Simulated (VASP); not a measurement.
# Ba2Zr2AsO4 (a cell with a defect) in VASP: further runs, part 2 of 2

VASP 6.6.1. The steps go on from the part before.

### 4 Single point, PBEsol, collinear spin

The input, INCAR:

```
  PREC = Accurate
  ENCUT = 520
  EDIFF = 1E-6
  ISMEAR = -1
  SIGMA = 0.05
  LREAL = False
  LASPH = True
  NELM = 150
  ALGO = Normal
  ISIF = 2
  LWAVE = False
  LCHARG = False
  ISPIN = 2
  MAGMOM = 0 0 1 1 0 0 0 0 1
  LORBIT = 11
  LMAXMIX = 4
  GGA = PS
  NELECT = 70.0
  NBANDS = 50
```

The input, KPOINTS:

```
Automatic mesh
0
Gamma
  2 2 2
  0.5 0.5 0.5
```

The input, POSCAR:

```
Ba2Zr2AsO4
1.0
    8.3619610000      0.0000000000      0.0000000000
    0.0000000000      4.1809800000      0.0000000000
    0.0000000000      0.0000000000      4.1809800000
Ba Zr O As
2 2 4 1
Direct
    0.0019820000      0.0096710000      0.9887130000
    0.4976890000      0.0262130000      0.9992490000
    0.2484070000      0.4976690000      0.4960360000
    0.7377620000      0.5051590000      0.4978430000
    0.7502590000      0.4956240000      0.0082900000
    0.9980910000      0.4948510000      0.4943510000
    0.2463560000      0.0136380000      0.5008230000
    0.7479630000      0.9959800000      0.4990510000
    0.5049570000      0.4789840000      0.5221940000
```

Potentials or basis: VASP PAW PBE potentials, release 64 (Ba_sv, Zr_sv, O, As).

On the command line:

```
$ cat potpaw_PBE.64/Ba_sv/POTCAR potpaw_PBE.64/Zr_sv/POTCAR potpaw_PBE.64/O/POTCAR potpaw_PBE.64/As/POTCAR > POTCAR
$ mpirun -np 1 vasp_std > vasp.out
```

OUTCAR:

```text
PREC = Accurate
   ENCUT = 520
   EDIFF = 1E-6
   ISMEAR = -1
   LREAL = False
   LASPH = True
   NELM = 150
   ISIF = 2
   ISPIN = 2
   LORBIT = 11
   GGA = PS
   NELECT = 70.0

 ion  position               nearest neighbor table
   1  0.002  0.010  0.989-   7 2.89   6 2.90   5 2.93   6 2.93   8 2.95   7 2.96   6 2.98   5 3.01
                             8 3.01   6 3.02   3 3.56   3 3.59   3 3.62   3 3.65   4 3.66   4 3.68
   2  0.498  0.026  0.999-   9 2.75   5 2.88   9 2.89   7 2.96   8 2.96   8 2.96   7 2.97   9 3.04
                             5 3.06   9 3.17   4 3.52   4 3.53   3 3.54   3 3.56   4 3.62   4 3.63
   3  0.248  0.498  0.496-   7 2.02   6 2.09   9 2.15   7 2.16   2 3.54   1 3.56   2 3.56   1 3.59
                             1 3.62   1 3.65   2 3.68   2 3.70
   4  0.738  0.505  0.498-   9 1.95   5 2.05   8 2.05   8 2.13   5 2.14   6 2.18   2 3.52   2 3.53
                             2 3.62   2 3.63   1 3.66   1 3.68   1 3.70   1 3.72
   5  0.750  0.496  0.008-   4 2.05   4 2.14   2 2.88   1 2.93   1 3.01   2 3.06
   6  0.998  0.495  0.494-   3 2.09   4 2.18   1 2.90   1 2.93   1 2.98   1 3.02
   7  0.246  0.014  0.501-   3 2.02   3 2.16   1 2.89   1 2.96   2 2.96   2 2.97
   8  0.748  0.996  0.499-   4 2.05   4 2.13   1 2.95   2 2.96   2 2.96   1 3.01
   9  0.505  0.479  0.522-   4 1.95   3 2.15   2 2.75   2 2.89   2 3.04   2 3.17

  LATTYP: Found a simple tetragonal cell.
 ALAT       =     4.1809800000
 C/A-ratio  =     2.0000002392

  Lattice vectors:

 A1 = (   0.0000000000,   4.1809800000,   0.0000000000)
 A2 = (   0.0000000000,   0.0000000000,   4.1809800000)
 A3 = (   8.3619610000,   0.0000000000,   0.0000000000)

Analysis of symmetry for initial positions (statically):
=====================================================================
 Subroutine PRICEL returns:
 Original cell was already a primitive cell.

 Routine SETGRP: Setting up the symmetry group for a
 simple tetragonal supercell.

 Subroutine GETGRP returns: Found  1 space group operations
 (whereof  1 operations were pure point group operations)
 out of a pool of 16 trial point group operations.

The static configuration has the point symmetry C_1 .

Analysis of symmetry for dynamics (positions and initial velocities):
=====================================================================
 Subroutine PRICEL returns:
 Original cell was already a primitive cell.

 Routine SETGRP: Setting up the symmetry group for a
 simple tetragonal supercell.

 Subroutine GETGRP returns: Found  1 space group operations
 (whereof  1 operations were pure point group operations)
 out of a pool of 16 trial point group operations.

The dynamic configuration has the point symmetry C_1 .

Analysis of structural, dynamic, and magnetic symmetry:
=====================================================================
 Subroutine PRICEL returns:
 Original cell was already a primitive cell.

 Routine SETGRP: Setting up the symmetry group for a
 simple tetragonal supercell.

 Subroutine GETGRP returns: Found  1 space group operations
 (whereof  1 operations were pure point group operations)
 out of a pool of 16 trial point group operations.

The overall configuration has the point symmetry C_1 .

 Subroutine INISYM returns: Found  1 space group operations
[... 104 lines left out ...]
   EFERMI =   0.00;   METHOD = LEGACY
   ISMEAR =    -1;   SIGMA  =   0.05  broadening in eV -4-tet -1-fermi 0-gaus
   EFERMI_NEDOS =   21; number of points for ismear=-14 and -15
   IALGO  =     38    algorithm
   IMIX   =      4    mixing-type and parameters
     AMIX     =   0.40;   BMIX     =  1.00
     AMIX_MAG =   1.60;   BMIX_MAG =  1.00
  volume/ion in A,a.u.               =      16.24       109.60
  Fermi-wavevector in a.u.,A,eV,Ry     =   1.280814  2.420388 22.320147  1.640485
  Thomas-Fermi vector in A             =   2.413220
   LORBIT       =     11    0 simple, 1 ext, 2 COOP (PROOUT), +10 PAW based schemes
   GGA     = PS    functional components
   LHFCALC =     F    Hartree Fock is set to
   AEXX    =    0.0000 exact exchange contribution
   IVDW    =     0    specifies the selected vdW correction
   LEPSILON=     F    determine dielectric tensor
   LRPA    =     F    only Hartree local field effects (RPA)
 spin polarized calculation
  energy-cutoff  :      520.00
  volume of cell :      146.17
 maximum number of plane-waves:      3933
 NGX is ok and might be reduce to    64
   NGX = 31   NGY = 15   NGZ = 15

 number of electron      70.0000002 magnetization       1.9129304

 Free energy of the ion-electron system (eV)
  ---------------------------------------------------
  ext. energy  EPLUGINS =         0.00000000
  ---------------------------------------------------
  free energy    TOTEN  =       -77.85615324 eV

  energy without entropy =      -77.83968559  energy(sigma->0) =      -77.84791942

 E-fermi :   4.5948     XC(G=0): -10.6360

 val. band max:        4.4836861800   @ k =   0.2500  -0.2500  -0.2500
 cond. band min:       4.6953404200   @ k =   0.2500  -0.2500   0.2500
 fundamental gap:      0.2116542399
 Fermi energy:         4.5948379419

 spin component 1

 k-point     1 :       0.2500    0.2500    0.2500
  band No.  band energies     occupation
      1     -44.0279      1.00000
      2     -42.1160      1.00000
      3     -22.5410      1.00000
      4     -22.3399      1.00000
      5     -22.1751      1.00000
      6     -21.4792      1.00000
[... 189 lines left out ...]
     46      11.2753      0.00000
     47      11.4701      0.00000
 Fermi energy:         4.5948379419

 spin component 2

 k-point     1 :       0.2500    0.2500    0.2500
  band No.  band energies     occupation
      1     -43.9231      1.00000
      2     -42.0205      1.00000
      3     -22.3424      1.00000
      4     -22.2533      1.00000
      5     -22.0939      1.00000
      6     -21.2744      1.00000
[... 189 lines left out ...]
     46      11.3924      0.00000
     47      11.6138      0.00000
 [bands above 47 left out]

------------------------ aborting loop because EDIFF is reached ----------------------------------------

  FORCE on cell =-STRESS in cart. coord.  units (eV):
  Direction    XX          YY          ZZ          XY          YZ          ZX
  --------------------------------------------------------------------------------------
  -------------------------------------------------------------------------------------
  Total       33.3907162    -17.1332493    -15.1424169      1.6084573     -0.8863918     -0.8772735
  in kB      365.9923422   -187.7958530   -165.9745366     17.6301415     -9.7156528     -9.6157083
  external PRESSURE =       4.0739842 kB  Pullay stress =       0.0000000 kB

 VOLUME and BASIS-vectors are now :
 -----------------------------------------------------------------------------
  energy-cutoff  :      520.00
  volume of cell :      146.17
      direct lattice vectors                 reciprocal lattice vectors
     8.361961000  0.000000000  0.000000000     0.119589173  0.000000000  0.000000000
     0.000000000  4.180980000  0.000000000     0.000000000  0.239178374  0.000000000
     0.000000000  0.000000000  4.180980000     0.000000000  0.000000000  0.239178374

 POSITION                                       TOTAL-FORCE (eV/Angst)
 -----------------------------------------------------------------------------------
      0.01657      0.04043      4.13379        -2.203299     -0.164513      0.165931
      4.16166      0.10960      4.17784         1.671050     -2.298882      0.844344
      2.07717      2.08074      2.07392       -12.515249      1.031457     -0.742004
      6.16914      2.11206      2.08147        23.592706      0.944590     -0.839970
      6.27364      2.07219      0.03466        -1.230995      0.056664     -0.614505
      8.34600      2.06896      2.06687         2.113353      0.132637      0.165957
      2.06002      0.05702      2.09393         0.717455     -0.472281     -0.105433
      6.25444      4.16417      2.08652        -1.226289      0.506362      0.103839
      4.22243      2.00262      2.18328       -10.918732      0.263967      1.021841
 -----------------------------------------------------------------------------------
    total drift:                               -0.000213      0.000170     -0.000103

  FREE ENERGIE OF THE ION-ELECTRON SYSTEM (eV)
  ---------------------------------------------------
  free  energy   TOTEN  =       -77.8561532372 eV

  energy  without entropy=      -77.8396855935  energy(sigma->0) =      -77.84791942

 total charge

# of ion       s       p       d       tot
------------------------------------------
    1        1.986   5.559   0.188   7.733
    2        2.012   5.555   0.401   7.968
    3        2.182   6.028   1.611   9.820
    4        2.243   6.080   1.803  10.126
    5        1.570   3.339   0.000   4.910
    6        1.568   3.310   0.000   4.877
    7        1.569   3.359   0.000   4.927
    8        1.573   3.330   0.000   4.903
    9        1.352   1.799   0.086   3.238
--------------------------------------------------
tot         16.055  38.358   4.089  58.502

 magnetization (x)

# of ion       s       p       d       tot
------------------------------------------
    1       -0.000   0.003  -0.000   0.003
    2       -0.000   0.033   0.008   0.041
    3        0.014   0.036   0.110   0.160
    4        0.022   0.036   0.088   0.146
    5        0.001   0.076   0.000   0.077
    6        0.009   0.218   0.000   0.228
    7        0.002   0.085   0.000   0.086
    8        0.004   0.261   0.000   0.265
    9        0.018   0.523   0.005   0.546
--------------------------------------------------
tot          0.070   1.270   0.212   1.551
```

Run time: 85 s. Hardware: 1 thread of Intel Xeon Platinum 8488C (Sapphire Rapids), shared host; peak memory 0.32 GiB.

Results:

- Free energy: -77.8562 eV
- Largest force: 23.627 eV/Å
- Net moment: 1.91 μB per cell
- Site moments: Ba +0.00, +0.04; Zr +0.16, +0.15; O +0.08, +0.23, +0.09, +0.27; As +0.55 μB
- Valence electrons inside the program's atomic spheres: Ba 7.73, 7.97; Zr 9.82, 10.13; O 4.91, 4.88, 4.93, 4.90; As 3.24

Forces on the atoms (eV/Å):
```
Ba   -2.203  -0.165   0.166
Ba    1.671  -2.299   0.844
Zr  -12.515   1.031  -0.742
Zr   23.593   0.945  -0.840
O    -1.231   0.057  -0.615
O     2.113   0.133   0.166
O     0.717  -0.472  -0.105
O    -1.226   0.506   0.104
As  -10.919   0.264   1.022
```

Caveat: the k points lie up to 0.75 Å⁻¹ apart; the cell carries a net charge on a neutralising background, which shifts energy and pressure; the cell is charged against a uniform background, so pressure and absolute levels hang on convention; the PAW data sets were made with another functional, which shifts forces and pressure a little; spin-orbit coupling is left out, which moves the levels of the heavy elements.
